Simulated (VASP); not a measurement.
Input:

```
CELL_PARAMETERS angstrom
      4.31711     0.00000     0.00000
      0.00000     2.74145     0.00000
      0.00000     0.00000    24.55957
ATOMIC_POSITIONS crystal
  Os 0.25000 0.50000 0.36954
  Os 0.75000 0.00000 0.34178
  Os 0.25000 0.00000 0.46678
  Os 0.75000 0.50000 0.43445
  Os 0.25000 0.50000 0.56555
  Os 0.75000 0.00000 0.53322
  Os 0.25000 0.00000 0.65822
  Os 0.75000 0.50000 0.63046
```

All values below come from r2SCAN meta-GGA, VASP's PBE PAW potentials (set 64) (plane waves; VASP 6.6.1). Numerical set-up: PREC = Normal, EDIFF = 1E-5, 400 eV cut-off, 7×10×1 Γ-centred mesh, first-order Methfessel-Paxton smearing of 0.10 eV, potentials Os.

**Question.** The ions are relaxed. What does this cell relax into?

**Answer.** 
```
CELL_PARAMETERS angstrom
      4.31711     0.00000     0.00000
      0.00000     2.74145     0.00000
      0.00000     0.00000    24.55957
ATOMIC_POSITIONS crystal
  Os 0.25000 0.50000 0.37049
  Os 0.75000 0.00000 0.34424
  Os 0.25000 0.00000 0.46628
  Os 0.75000 0.50000 0.43498
  Os 0.25000 0.50000 0.56502
  Os 0.75000 0.00000 0.53372
  Os 0.25000 0.00000 0.65576
  Os 0.75000 0.50000 0.62951
```

The relaxation took 8 ionic steps at a fixed cell. The energy of step 1 lies below all later ones although the forces fall, which a relaxation on one energy surface can't give. It is a numerical artefact of the electronic solution, so the difference between the first and last steps is not a relaxation energy.

| step | E(σ→0) (eV) | max force (eV/Å) | pressure (GPa) | volume (Å³) |
|---|---|---|---|---|
| 1 | -418.6320 | 0.444 | -2.02 | 290.67 |
| 2 | -418.5626 | 0.321 | -2.91 | 290.67 |
| 3 | -418.5685 | 0.280 | -2.23 | 290.67 |
| 4 | -418.5716 | 0.169 | -2.61 | 290.67 |
| 5 | -418.5778 | 0.104 | -2.27 | 290.67 |
| 6 | -418.5802 | 0.132 | -1.57 | 290.67 |
| 7 | -418.5810 | 0.097 | -1.86 | 290.67 |
| 8 | -418.5817 | 0.029 | -1.88 | 290.67 |

The cell is a thin slab with vacuum, built from Os (hcp): (100) face.
